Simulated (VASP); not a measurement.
All values below come from PBE GGA, VASP's PBE PAW potentials (set 64) (plane waves; VASP).

A VASP calculation is set up with these files.

INCAR:
```
# general
SYSTEM = Li3N
PREC   = Accurate
ENCUT  = 520
LREAL  = .FALSE.
LASPH  = .TRUE.
NBANDS = 22

# electronic loop
EDIFF  = 1E-6
NELM   = 100
ALGO   = Normal

# smearing
ISMEAR = 0
SIGMA  = 0.05

# functional
GGA    = PE

# ions
ISIF   = 2

# output
LWAVE  = .FALSE.
LCHARG = .FALSE.
```

File KPOINTS:
```
Automatic mesh
0
Gamma
6 6 5
0 0 0
```

POSCAR:
```
Li3N
1
    1.8250000000    -3.1609930000     0.0000000000
    1.8250000000     3.1609930000     0.0000000000
    0.0000000000     0.0000000000     3.8700000000
Li N
3 1
Direct
  0.3333330000   0.6666670000   0.0000000000
  0.6666670000   0.3333330000   0.0000000000
  0.0000000000   0.0000000000   0.5000000000
  0.0000000000   0.0000000000   0.0000000000
```

POTCAR, in this order: Li_sv N (PBE.64 set). Program: vasp_std.

Q: Predict the energy per atom (σ→0).

A: 
```json
{
 "energy per atom (σ→0)": "-3.907 eV/atom"
}
```

**OSZICAR**
```
...
DAV:   8    -0.156554260957E+02    0.66758E-01   -0.41988E-01  1144   0.291E+00    0.178E+00
DAV:   9    -0.156273179903E+02    0.28108E-01   -0.31168E-02  1136   0.892E-01    0.559E-01
DAV:  10    -0.156265567114E+02    0.76128E-03   -0.51276E-03  1212   0.234E-01    0.993E-02
DAV:  11    -0.156262775666E+02    0.27914E-03   -0.81062E-04  1232   0.100E-01    0.484E-02
DAV:  12    -0.156262840492E+02   -0.64827E-05   -0.27664E-05  1142   0.289E-02    0.180E-02
DAV:  13    -0.156262765253E+02    0.75240E-05   -0.32550E-05  1218   0.185E-02    0.274E-03
DAV:  14    -0.156262757247E+02    0.80056E-06   -0.13653E-06  1136   0.536E-03
   1 F= -.15626276E+02 E0= -.15626276E+02  d E =-.274508E-14
```

The compound is Li3N in the alpha structure. The cell was not relaxed at this level. The run is one of a series of settings (NBANDS = 22 against the base run), some of them coarse on purpose.
